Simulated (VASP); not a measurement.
# KLaMg (P6_3/mmc) in VASP: single point with r2SCAN

Aim: the single point of KLaMg with r2SCAN.

Everything below comes from runs of VASP 6.6.1. Logs are shortened: lines on timing, memory, paths and dates and some standing lists are left out, and cuts for length are marked.

### Step 1. The cell of the first run

It takes space group P6_3/mmc (No. 194, hexagonal). Conventional cell: a = 6.046 Å, b = 6.046 Å, c = 7.373 Å, α = 90.00°, β = 90.00°, γ = 120.00°. Within 4.8 Å of La (site symmetry -3m) lie 2 La at 3.69 Å and 6 K at 3.95 Å and 6 Mg at 3.95 Å. Within 4.6 Å of K (site symmetry -6m2) lie 5 Mg at 3.49 to 3.69 Å and 6 La at 3.95 Å. Within 4.6 Å of Mg (site symmetry -6m2) lie 5 K at 3.49 to 3.69 Å and 6 La at 3.95 Å.

### Step 2. Single point, r2SCAN

POSCAR

```
KLaMg
1.0
    6.0456795751      0.0000000000      0.0000000000
   -3.0228397875      5.2357120952      0.0000000000
    0.0000000000      0.0000000000      7.3726875955
La K Mg
2 2 2
Direct
    0.0000000000      0.0000000000      0.0000000000
    0.0000000000      0.0000000000      0.5000000000
    0.3333333333      0.6666666667      0.7500000000
    0.6666666667      0.3333333333      0.2500000000
    0.3333333333      0.6666666667      0.2500000000
    0.6666666667      0.3333333333      0.7500000000
```

INCAR.step1

```
SYSTEM = KLaMg
PREC     = Accurate       ! precision mode
ENCUT    = 520            ! plane-wave cutoff, eV
ISMEAR   = -1             ! smearing method
SIGMA    = 0.03           ! smearing width, eV
LREAL    = .FALSE.        ! projectors in reciprocal space
LASPH    = .TRUE.         ! aspherical terms in the spheres
NELM     = 80             ! most SCF steps
NBANDS   = 31             ! bands
GGA      = PE             ! functional
ALGO     = Normal         ! electronic algorithm
EDIFF    = 1E-4           ! SCF threshold, eV
LWAVE    = .TRUE.         ! write WAVECAR
LCHARG   = .FALSE.        ! write CHGCAR
```

INCAR.step2

```
SYSTEM = KLaMg
PREC     = Accurate       ! precision mode
ENCUT    = 520            ! plane-wave cutoff, eV
EDIFF    = 1E-6           ! SCF threshold, eV
ISMEAR   = -1             ! smearing method
SIGMA    = 0.03           ! smearing width, eV
LREAL    = .FALSE.        ! projectors in reciprocal space
LASPH    = .TRUE.         ! aspherical terms in the spheres
NELM     = 80             ! most SCF steps
ALGO     = Normal         ! electronic algorithm
ISIF     = 2              ! what is computed and relaxed
LWAVE    = .FALSE.        ! write WAVECAR
LCHARG   = .TRUE.         ! write CHGCAR
METAGGA  = R2SCAN         ! meta-GGA
LMIXTAU  = .TRUE.       
LELF     = .TRUE.         ! ELF
LVHAR    = .TRUE.       
NBANDS   = 31             ! bands
ISTART   = 1
```

KPOINTS

```
regular mesh
0
G
  6 6 4
  0 0 0
```

Potentials or basis: VASP PAW PBE potentials, release 64 (La, K_sv, Mg).

Launch:

```console
$ cat potpaw_PBE.64/La/POTCAR potpaw_PBE.64/K_sv/POTCAR potpaw_PBE.64/Mg/POTCAR > POTCAR
$ cp INCAR.step1 INCAR
$ mpirun -np 1 vasp_std > vasp.out
$ cp INCAR.step2 INCAR
$ mpirun -np 1 vasp_std > vasp.out
```

OUTCAR:

```text
SYSTEM = KLaMg
   PREC = Accurate
   ENCUT = 520
   EDIFF = 1E-6
   ISMEAR = -1
   LREAL = .FALSE.
   LASPH = .TRUE.
   NELM = 80
   ISIF = 2
   METAGGA = R2SCAN
   ISTART = 1

 ion  position               nearest neighbor table
   1  0.000  0.000  0.000-
   2  0.000  0.000  0.500-
   3  0.333  0.667  0.750-   6 3.49   6 3.49   6 3.49   5 3.69   5 3.69
   4  0.667  0.333  0.250-   5 3.49   5 3.49   5 3.49   6 3.69   6 3.69
   5  0.333  0.667  0.250-   4 3.49   4 3.49   4 3.49   3 3.69   3 3.69
   6  0.667  0.333  0.750-   3 3.49   3 3.49   3 3.49   4 3.69   4 3.69

  LATTYP: Found a hexagonal cell.
 ALAT       =     6.0456795751
 C/A-ratio  =     1.2194969158

  Lattice vectors:

 A1 = (   6.0456795751,   0.0000000000,   0.0000000000)
 A2 = (  -3.0228397875,   5.2357120952,   0.0000000000)
 A3 = (   0.0000000000,   0.0000000000,   7.3726875955)

Analysis of symmetry for initial positions (statically):
=====================================================================
 Subroutine PRICEL returns:
 Original cell was already a primitive cell.

 Routine SETGRP: Setting up the symmetry group for a
 hexagonal supercell.

 Subroutine GETGRP returns: Found 24 space group operations
 (whereof 12 operations were pure point group operations)
 out of a pool of 24 trial point group operations.

The static configuration has the point symmetry D_3d.
 The point group associated with its full space group is D_6h.

Analysis of symmetry for dynamics (positions and initial velocities):
=====================================================================
 Subroutine PRICEL returns:
 Original cell was already a primitive cell.

 Routine SETGRP: Setting up the symmetry group for a
 hexagonal supercell.

 Subroutine GETGRP returns: Found 24 space group operations
 (whereof 12 operations were pure point group operations)
 out of a pool of 24 trial point group operations.

The dynamic configuration has the point symmetry D_3d.
 The point group associated with its full space group is D_6h.

 Subroutine INISYM returns: Found 24 space group operations
 (whereof 12 operations are pure point group operations),
 and found     1 'primitive' translations

----------------------------------------------------------------------------------------

                                     Primitive cell

  volume of cell :     233.3709

  direct lattice vectors                    reciprocal lattice vectors
     6.045679575  0.000000000  0.000000000     0.165407377  0.095497994  0.000000000
    -3.022839788  5.235712095  0.000000000     0.000000000  0.190995987  0.000000000
     0.000000000  0.000000000  7.372687596     0.000000000  0.000000000  0.135635748

  length of vectors
     6.045679575  6.045679575  7.372687596     0.190995987  0.190995987  0.135635748

  position of ions in fractional coordinates (direct lattice)
     0.000000000  0.000000000  0.000000000
     0.000000000  0.000000000  0.500000000
     0.333333333  0.666666667  0.750000000
     0.666666667  0.333333333  0.250000000
     0.333333333  0.666666667  0.250000000
     0.666666667  0.333333333  0.750000000

  ion indices of the primitive-cell ions
   primitive index   ion index
                 1           1
                 2           2
                 3           3
                 4           4
                 5           5
                 6           6

----------------------------------------------------------------------------------------

 KPOINTS: regular mesh

Automatic generation of k-mesh.
 Grid dimensions read from file:
 generate k-points for:    6    6    4

 Generating k-lattice:

  Cartesian coordinates                     Fractional coordinates (reciprocal lattice)
     0.027567896  0.015916332  0.000000000     0.166666667  0.000000000  0.000000000
     0.000000000  0.031832665  0.000000000     0.000000000  0.166666667  0.000000000
     0.000000000  0.000000000  0.033908937     0.000000000  0.000000000  0.250000000

  Length of vectors
     0.031832665  0.031832665  0.033908937

  Shift w.r.t. Gamma in fractional coordinates (k-lattice)
     0.000000000  0.000000000  0.000000000

 Subroutine IBZKPT returns following result:
 ===========================================

 Found     21 irreducible k-points:

 Following reciprocal coordinates:
            Coordinates               Weight
  0.000000  0.000000  0.000000      1.000000
  0.166667 -0.000000  0.000000      6.000000
  0.333333  0.000000  0.000000      6.000000
  0.500000 -0.000000  0.000000      3.000000
  0.166667  0.166667  0.000000      6.000000
  0.333333  0.166667  0.000000     12.000000
[... 13 lines left out ...]
  0.333333  0.166667  0.500000     12.000000
  0.333333  0.333333  0.500000      2.000000
   k-points           NKPTS =     21   k-points in BZ     NKDIM =     21   number of bands    NBANDS=     31
   number of dos      NEDOS =    301   number of ions     NIONS =      6
   total plane-waves  NPLWV = 129024
   dimension x,y,z NGX =    48 NGY =   48 NGZ =   56
   dimension x,y,z NGXF=    96 NGYF=   96 NGZF=  112
   ions per type =               2   2   2
   NGX,Y,Z   is equivalent  to a cutoff of  13.20, 13.20, 12.63 a.u.
   NGXF,Y,Z  is equivalent  to a cutoff of  26.40, 26.40, 25.25 a.u.
 SYSTEM =  KLaMg
   PREC   = accura    normal or accurate (medium, high low for compatibility)
   ISTART =      1    job   : 0-new  1-cont  2-samecut
   ICHARG =      0    charge: 1-file 2-atom 10-const
   ISPIN  =      1    spin polarized calculation?
   LNONCOLLINEAR =      F non collinear calculations
   LSORBIT =      F    spin-orbit coupling
   LASPH  =      T    aspherical Exc in radial PAW
   ENCUT  =  520.0 eV  38.22 Ry    6.18 a.u.  11.24 11.24 13.71*2*pi/ulx,y,z
   NELM   =     80;   NELMIN=  2; NELMDL=  0     # of ELM steps
   EDIFF  = 0.1E-05   stopping-criterion for ELM
   LREAL  =      F    real-space projection
   EDIFFG = 0.1E-04   stopping-criterion for IOM
   NSW    =      0    number of steps for IOM
   IBRION =     -1    ionic relax: 0-MD 1-quasi-New 2-CG
   NFREE  =      0    steps in history (QN), initial steepest desc. (CG)
   ISIF   =      2    stress and relaxation
   ISYM   =      2    0-nonsym 1-usesym 2-fastsym
   POTIM  = 0.5000    time-step for ionic-motion
   TEBEG  =    0.0;   TEEND  =   0.0 temperature during run
   PSTRESS=    0.0 pullay stress
   NELECT =      44.0000    total number of electrons
   NUPDOWN=      -1.0000    fix difference up-down
   EMIN   =  10.00;   EMAX   =-10.00  energy-range for DOS
   EFERMI =   0.00;   METHOD = LEGACY
   ISMEAR =    -1;   SIGMA  =   0.03  broadening in eV -4-tet -1-fermi 0-gaus
   EFERMI_NEDOS =   21; number of points for ismear=-14 and -15
   IALGO  =     38    algorithm
   IMIX   =      4    mixing-type and parameters
     AMIX     =   0.40;   BMIX     =  1.00
     AMIX_MAG =   1.60;   BMIX_MAG =  1.00
  volume/ion in A,a.u.               =      38.90       262.48
  Fermi-wavevector in a.u.,A,eV,Ry     =   0.938736  1.773954 11.989798  0.881225
  Thomas-Fermi vector in A             =   2.065978
   LORBIT       =      0    0 simple, 1 ext, 2 COOP (PROOUT), +10 PAW based schemes
   METAGGA = R2SCAN    functional components
   LHFCALC =     F    Hartree Fock is set to
   AEXX    =    0.0000 exact exchange contribution
   IVDW    =     0    specifies the selected vdW correction
   LEPSILON=     F    determine dielectric tensor
   LRPA    =     F    only Hartree local field effects (RPA)
 non-spin polarized calculation
  energy-cutoff  :      520.00
  volume of cell :      233.37
 maximum number of plane-waves:      6364
 NGX is ok and might be reduce to    48
   NGX = 23   NGY = 23   NGZ = 27

 number of electron      43.9999999 magnetization

 Free energy of the ion-electron system (eV)
  ---------------------------------------------------
  ext. energy  EPLUGINS =         0.00000000
  ---------------------------------------------------
  free energy    TOTEN  =       -77.65290230 eV

  energy without entropy =      -77.64113831  energy(sigma->0) =      -77.64702030

 E-fermi :   3.1605     XC(G=0):  -8.4091

 val. band max:        3.1524141552   @ k =   0.5000  -0.0000   0.5000
 cond. band min:       3.3105990656   @ k =   0.3333   0.1667   0.2500
 fundamental gap:      0.1581849105
 Fermi energy:         3.1605197405

 k-point     1 :       0.0000    0.0000    0.0000
  band No.  band energies     occupation
      1     -31.6556      2.00000
      2     -31.5739      2.00000
      3     -29.2428      2.00000
      4     -29.2416      2.00000
      5     -15.1792      2.00000
      6     -14.9265      2.00000
[... 23 lines left out ...]
     30       4.4304      0.00000
     31       4.4313      0.00000

 k-point     2 :       0.1667   -0.0000    0.0000
  band No.  band energies     occupation
      1     -31.6555      2.00000
      2     -31.5738      2.00000
      3     -29.2428      2.00000
      4     -29.2416      2.00000
      5     -15.1801      2.00000
      6     -14.9278      2.00000
[... 23 lines left out ...]
     30       4.4367      0.00000
     31       4.4480      0.00000

 k-point     3 :       0.3333    0.0000    0.0000
  band No.  band energies     occupation
      1     -31.6553      2.00000
      2     -31.5738      2.00000
      3     -29.2427      2.00000
      4     -29.2418      2.00000
      5     -15.1818      2.00000
      6     -14.9304      2.00000
[... 23 lines left out ...]
     30       4.4431      0.00000
     31       4.4720      0.00000

 k-point     4 :       0.5000   -0.0000    0.0000
  band No.  band energies     occupation
      1     -31.6552      2.00000
      2     -31.5737      2.00000
      3     -29.2427      2.00000
      4     -29.2420      2.00000
      5     -15.1827      2.00000
      6     -14.9317      2.00000
[... 23 lines left out ...]
     30       4.4504      0.00000
     31       4.4787      0.00000

 k-point     5 :       0.1667    0.1667    0.0000
  band No.  band energies     occupation
      1     -31.6553      2.00000
      2     -31.5738      2.00000
      3     -29.2427      2.00000
      4     -29.2418      2.00000
      5     -15.1814      2.00000
      6     -14.9297      2.00000
[... 23 lines left out ...]
     30       4.4521      0.00000
     31       4.4674      0.00000
[... 440 lines left out ...]
     30       4.3088      0.00000
     31       4.4877      0.00000

 k-point    19 :       0.1667    0.1667    0.5000
  band No.  band energies     occupation
      1     -31.6149      2.00000
      2     -31.6149      2.00000
      3     -29.2423      2.00000
      4     -29.2423      2.00000
      5     -14.8774      2.00000
      6     -14.8774      2.00000
[... 23 lines left out ...]
     30       4.4215      0.00000
     31       4.5329      0.00000

 k-point    20 :       0.3333    0.1667    0.5000
  band No.  band energies     occupation
      1     -31.6148      2.00000
      2     -31.6148      2.00000
      3     -29.2423      2.00000
      4     -29.2423      2.00000
      5     -14.8811      2.00000
      6     -14.8811      2.00000
[... 23 lines left out ...]
     30       4.3674      0.00000
     31       4.5254      0.00000

 k-point    21 :       0.3333    0.3333    0.5000
  band No.  band energies     occupation
      1     -31.6147      2.00000
      2     -31.6147      2.00000
      3     -29.2423      2.00000
      4     -29.2423      2.00000
      5     -14.8829      2.00000
      6     -14.8829      2.00000
[... 23 lines left out ...]
     30       4.4921      0.00000
     31       4.5166      0.00000

------------------------ aborting loop because EDIFF is reached ----------------------------------------

  FORCE on cell =-STRESS in cart. coord.  units (eV):
  Direction    XX          YY          ZZ          XY          YZ          ZX
  --------------------------------------------------------------------------------------
  -------------------------------------------------------------------------------------
  Total        0.1159773      0.1159773     -0.9240817      0.0000000      0.0000000      0.0000000
  in kB        0.7962270      0.7962270     -6.3441618      0.0000000      0.0000000      0.0000000
  external PRESSURE =      -1.5839026 kB  Pullay stress =       0.0000000 kB

 VOLUME and BASIS-vectors are now :
 -----------------------------------------------------------------------------
  energy-cutoff  :      520.00
  volume of cell :      233.37
      direct lattice vectors                 reciprocal lattice vectors
     6.045679575  0.000000000  0.000000000     0.165407377  0.095497994  0.000000000
    -3.022839788  5.235712095  0.000000000     0.000000000  0.190995987  0.000000000
     0.000000000  0.000000000  7.372687596     0.000000000  0.000000000  0.135635748

 POSITION                                       TOTAL-FORCE (eV/Angst)
 -----------------------------------------------------------------------------------
      0.00000      0.00000      0.00000        -0.000000      0.000000      0.000000
      0.00000      0.00000      3.68634        -0.000000      0.000000      0.000000
     -0.00000      3.49047      5.52952        -0.000000     -0.000000     -0.000000
      3.02284      1.74524      1.84317        -0.000000      0.000000     -0.000000
     -0.00000      3.49047      1.84317         0.000000      0.000000      0.000000
      3.02284      1.74524      5.52952        -0.000000      0.000000      0.000000
 -----------------------------------------------------------------------------------
    total drift:                               -0.000000     -0.000000     -0.000000

  FREE ENERGIE OF THE ION-ELECTRON SYSTEM (eV)
  ---------------------------------------------------
  free  energy   TOTEN  =       -77.6529022961 eV

  energy  without entropy=      -77.6411383086  energy(sigma->0) =      -77.64702030
```

Wall time 14 min (1 thread of AMD EPYC 7R13 (Zen 3), shared host); peak memory 0.46 GiB.

What came out:

```yaml
Free_energy: -77.6529 eV
Pressure: -0.2 GPa
Band_gap_on_the_k_mesh: zero (bands 22 and 23 overlap by 0.27 eV)
```

Caveat: the PAW data sets were made with another functional, which shifts forces and pressure a little; spin-orbit coupling is left out, which moves the levels of the heavy elements.

The gap in the log of VASP goes by the Fermi energy; the results here count the filled bands.